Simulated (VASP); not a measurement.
A run of VASP 6.6.1:

The input INCAR:

```
  PREC = Accurate
  ENCUT = 520
  EDIFF = 1E-6
  ISMEAR = 0
  SIGMA = 0.05
  LREAL = False
  LASPH = True
  NELM = 100
  ALGO = Normal
  ISIF = 2
  LWAVE = False
  LCHARG = True
  GGA = PE
  LVHAR = True
  KPAR = 8
```

File KPOINTS:

```
Automatic mesh
0
Gamma
  7 5 2
```

File POSCAR:

```
GaBPN                                   
1.0
    3.1958207093      0.0000000000      0.0000000000
    0.0000000000      4.5195729900      0.0000000000
    0.0000000000      0.0000000000     12.8946431061
  B               P               Ga              N             
     4     4     4     4
Direct
     0.0000000000000000    0.0467676096829845    0.9914013836896232
     0.5000000000000000    0.5440118611851512    0.1316496019120170
     0.0000000000000000    0.0440027721625926    0.2464051774288600
     0.5000000000000000    0.5467585433613958    0.3866532031545620
     0.0000000000000000    0.2949612711395351    0.1220072781613858
     0.5000000000000000    0.7964262422409213    0.0090392842705601
     0.0000000000000000    0.2964413361080273    0.3690218973442012
     0.5000000000000000    0.7949327267675054    0.2560485242896950
     0.0000000000000000    0.9595214750557062    0.5043503629543847
     0.5000000000000000    0.4525924897597409    0.6228706704442183
     0.0000000000000000    0.9525646916565487    0.7551883950816195
     0.5000000000000000    0.4595137438145390    0.8737153015255783
     0.0000000000000000    0.2021571903156528    0.6307068092453533
     0.5000000000000000    0.7035984169744690    0.4956153405914306
     0.0000000000000000    0.2035929519702144    0.8824472492839703
     0.5000000000000000    0.7021566778050160    0.7473576032225391
```

Potentials or basis: VASP PAW PBE potentials, release 64 (B, P, Ga_d, N).

Run with:

```bash
$ cat potpaw_PBE.64/B/POTCAR potpaw_PBE.64/P/POTCAR potpaw_PBE.64/Ga_d/POTCAR potpaw_PBE.64/N/POTCAR > POTCAR
$ mpirun -np 8 vasp_std > vasp.out
```

Hardware: 8 MPI ranks on AMD EPYC 7R13 Processor (Zen 3) (shared host).

Question: Estimate the wall time of this run.

Answer: Wall time 77 s on 8 MPI ranks on AMD EPYC 7R13 Processor (Zen 3), with other jobs on the host, peak memory 0.43 GiB a rank. Counts: scf iterations 17, k points 24.
